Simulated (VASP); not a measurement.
Input:

```
TiO2
1.0
    4.59459     0.00000     0.00000
    0.00000     4.59459     0.00000
    0.00000     0.00000     2.95829
Ti O
2 4
Direct
  0.00000   0.00000   0.00000
  0.50000   0.50000   0.50000
  0.30455   0.30455   0.00000
  0.80455   0.19545   0.50000
  0.19545   0.80455   0.50000
  0.69545   0.69545   0.00000
```

Computed with SCAN meta-GGA, VASP's PBE PAW potentials (set 64) (plane waves; VASP 6.6.1). Run with 520 eV cut-off, 6×6×8 Γ-centred mesh, tetrahedra with Blöchl corrections, potentials Ti_sv O.

Task: Tabulate the total density of states (states/eV per cell) against energy, up to just above the conduction-band edge (eV; zero at the valence-band maximum or, without a gap, the Fermi level).

Result: 
```
E (eV) | DOS (states/eV)
    -9.94 |  0.00
    -9.31 |  0.00
    -8.68 |  0.00
    -8.05 |  0.00
    -7.31 |  0.00
    -6.68 |  0.00
    -6.05 |  0.00
    -5.42 | ####### 1.73
    -4.79 | ######################## 6.35
    -4.05 | ############### 3.95
    -3.42 | ############### 4.00
    -2.79 | ##################### 5.43
    -2.16 | #################### 5.32
    -1.53 | ################### 4.97
    -0.90 | #################### 5.36
    -0.26 | ## 0.60
     0.47 |  0.00
     1.10 |  0.00
     1.73 |  0.00
     2.37 | ### 0.79
```
Within 2 eV below the valence-band maximum the largest weight inside VASP's projection spheres is O p.

The compound is TiO2 in the rutile structure. It was relaxed first.
